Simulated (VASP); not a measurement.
BaF₂ (fluorite) is relaxed at rising pressure, each step from the one before. Symmetry mostly holds the structure type, and other phases were not tried. The mesh follows the cell, and a change of mesh leaves a small step in the series.

Given:

```cif
data_BaF2
_chemical_formula_sum 'Ba1 F2'
_space_group_name_H-M_alt 'P 1'
_space_group_IT_number 1
_cell_length_a 4.30281
_cell_length_b 4.30281
_cell_length_c 4.30281
_cell_angle_alpha 60.000
_cell_angle_beta 60.000
_cell_angle_gamma 60.000
loop_
_space_group_symop_operation_xyz
  'x, y, z'
loop_
_atom_site_label
_atom_site_type_symbol
_atom_site_fract_x
_atom_site_fract_y
_atom_site_fract_z
_atom_site_occupancy
Ba1 Ba 0.00000 0.00000 0.00000 1
F1 F 0.25000 0.25000 0.25000 1
F2 F 0.75000 0.75000 0.75000 1
```

The numbers are results of LDA (Ceperley-Alder, Perdew-Zunger), VASP's LDA PAW potentials (set 64) (plane waves; VASP), not measurements. Settings: 620 eV cut-off, 6×6×6 Γ-centred mesh, Gaussian smearing of 0.050 eV, potentials Ba_sv F.

| P (GPa) | V (Å³/atom) | H − H(0) (eV/atom) | space group | k-mesh |
|---|---|---|---|---|
| 0 | 18.78 | 0.000 | Fm-3m | 6×6×6 |
| 5 | 17.68 | 0.571 | Fm-3m | 7×7×7 |
| 10 | 16.87 | 1.111 | Fm-3m | 7×7×7 |
| 20 | 15.68 | 2.128 | Fm-3m | 7×7×7 |
| 30 | 14.83 | 3.082 | Fm-3m | 7×7×7 |
| 45 | 13.89 | 4.426 | Fm-3m | 7×7×7 |

Pressures at which the relaxation failed are left out.

The compound is BaF2 in the fluorite structure.
